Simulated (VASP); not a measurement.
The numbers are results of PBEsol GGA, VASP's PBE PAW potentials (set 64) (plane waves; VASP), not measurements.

Input for VASP

**INCAR**
```
! general
SYSTEM =IrO2
PREC   =Accurate
ENCUT  =520
LREAL  =.FALSE.
LASPH  =.TRUE.

! electronic loop
EDIFF  =1E-7
NELM   =100
ALGO   =Normal
LMAXMIX=6

! smearing
ISMEAR =-5

! functional
GGA    =PS

! ions
ISIF   =2

! output
LWAVE  =.FALSE.
LCHARG =.TRUE.
LORBIT =11
NEDOS  =601
```

**KPOINTS**
```
Automatic mesh
0
Gamma
8 8 11
0 0 0
```

**POSCAR**
```
IrO2
1
    4.4861766342     0.0000000000     0.0000000000
    0.0000000000     4.4861766342     0.0000000000
    0.0000000000     0.0000000000     3.1623835561
Ir O
2 4
Direct
  0.0000000000   0.0000000000   0.0000000000
  0.5000000000   0.5000000000   0.5000000000
  0.3086788686   0.3086788686   0.0000000000
  0.8086788686   0.1913211314   0.5000000000
  0.1913211314   0.8086788686   0.5000000000
  0.6913211314   0.6913211314   0.0000000000
```

POTCAR, in this order: Ir O (PBE.64 set). Program: vasp_std.

What VASP printed:

OSZICAR:
```
       N       E                     dE             d eps       ncg     rms          rms(c)
DAV:   1     0.477012990973E+03    0.47701E+03   -0.21556E+04  4500   0.167E+03
DAV:   2     0.791521933691E+01   -0.46910E+03   -0.45968E+03  4587   0.480E+02
DAV:   3    -0.505414165745E+02   -0.58457E+02   -0.57126E+02  6696   0.164E+02
DAV:   4    -0.528121252018E+02   -0.22707E+01   -0.22352E+01  5694   0.314E+01
DAV:   5    -0.528709365316E+02   -0.58811E-01   -0.58499E-01  5886   0.529E+00    0.513E+01
DAV:   6    -0.463235128689E+02    0.65474E+01   -0.46015E+01  6783   0.609E+01    0.227E+01
DAV:   7    -0.457024305498E+02    0.62108E+00   -0.58380E+00  6837   0.283E+01    0.151E+01
DAV:   8    -0.455610747239E+02    0.14136E+00   -0.59453E-01  7166   0.868E+00    0.858E-01
DAV:   9    -0.455575052426E+02    0.35695E-02   -0.29256E-02  5547   0.130E+00    0.456E-01
DAV:  10    -0.455555099939E+02    0.19952E-02   -0.68482E-03  6176   0.968E-01    0.142E-01
DAV:  11    -0.455553802292E+02    0.12976E-03   -0.13293E-03  5480   0.260E-01    0.482E-02
DAV:  12    -0.455553734188E+02    0.68104E-05   -0.83762E-05  7010   0.124E-01    0.311E-02
DAV:  13    -0.455553737469E+02   -0.32811E-06   -0.93617E-06  5548   0.248E-02    0.461E-03
DAV:  14    -0.455553736194E+02    0.12754E-06   -0.26458E-07  4516   0.417E-03    0.286E-03
DAV:  15    -0.455553736140E+02    0.53733E-08   -0.90803E-08  3128   0.417E-03
   1 F= -.45555374E+02 E0= -.45555374E+02  d E =0.000000E+00
```

File OUTCAR:
```
------------------------ aborting loop because EDIFF is reached ----------------------------------------
  FORCE on cell =-STRESS in cart. coord.  units (eV):
  Direction    XX          YY          ZZ          XY          YZ          ZX
  --------------------------------------------------------------------------------------
  Total       -0.0122610     -0.0122610      0.0792884      0.0000000      0.0000000      0.0000000
  in kB       -0.3086533     -0.3086533      1.9959640      0.0000000      0.0000000      0.0000000
  external PRESSURE =       0.4595525 kB  Pullay stress =       0.0000000 kB
  volume of cell :       63.65
      direct lattice vectors                 reciprocal lattice vectors
     4.486176634  0.000000000  0.000000000     0.222906961  0.000000000  0.000000000
     0.000000000  4.486176634  0.000000000     0.000000000  0.222906961  0.000000000
     0.000000000  0.000000000  3.162383556     0.000000000  0.000000000  0.316217177
  FREE ENERGIE OF THE ION-ELECTRON SYSTEM (eV)
  ---------------------------------------------------
  free  energy   TOTEN  =       -45.5553736140 eV

  energy  without entropy=      -45.5553736140  energy(sigma->0) =      -45.55537361

 total charge

# of ion       s       p       d       tot
------------------------------------------
    1        0.631   0.844   6.896   8.371
    2        0.631   0.844   6.896   8.371
    3        1.548   3.443   0.000   4.991
    4        1.548   3.443   0.000   4.991
    5        1.548   3.443   0.000   4.991
    6        1.548   3.443   0.000   4.991
--------------------------------------------------
tot          7.453  15.459  13.793  36.705
```
(Selected blocks of OUTCAR.)

OUTCAR:
```
 val. band max:        6.2205147918   @ k =   0.5000   0.3750   0.0909

 cond. band min:       6.1097025553   @ k =   0.5000   0.1250   0.2727


 Fermi energy:         6.1568387011

 k-point     1 :       0.0000    0.0000    0.0000
  band No.  band energies     occupation
      1     -15.1043      2.00000
      2     -13.8623      2.00000
      3     -12.7374      2.00000
      4     -12.7374      2.00000
      5      -3.8348      2.00000
      6      -3.5891      2.00000
      7      -1.9562      2.00000
      8      -1.9562      2.00000
      9      -1.8547      2.00000
     10       0.8978      2.00000
     11       1.1915      2.00000
     12       1.1915      2.00000
     13       2.5208      2.00000
     14       3.2214      2.00000
     15       3.2214      2.00000
     16       3.5195      2.00000
     17       3.6784      2.00000
     18       3.6784      2.00000
     19       3.7715      2.00000
     20       3.8422      2.00000
     21       3.9249      2.00000
     22       6.9018      0.00000
     23       7.4273      0.00000
     24      10.2933      0.00000
     25      10.3364      0.00000

 k-point     2 :       0.1250    0.0000    0.0000
  band No.  band energies     occupation
      1     -15.0415      2.00000
      2     -13.8540      2.00000
      3     -12.8235      2.00000
      4     -12.7766      2.00000
      5      -3.6711      2.00000
      6      -3.4656      2.00000
      7      -1.9431      2.00000
      8      -1.9354      2.00000
      9      -1.7459      2.00000
     10       0.8367      2.00000
     11       0.9183      2.00000
     12       0.9903      2.00000
     13       2.2049      2.00000
     14       2.6865      2.00000
     15       2.9829      2.00000
     16       3.7253      2.00000
     17       3.7680      2.00000
     18       3.8282      2.00000
     19       3.9850      2.00000
     20       4.1232      2.00000
     21       4.1597      2.00000
     22       7.1629      0.00000
     23       7.3143      0.00000
...
```

For a metal the tetrahedron method with Blöchl corrections gives inexact stress and forces. Unless said otherwise, spin-orbit coupling is left out, though it shifts the bands of the heavy elements here.

The compound is IrO2 in the rutile structure. It was relaxed first.
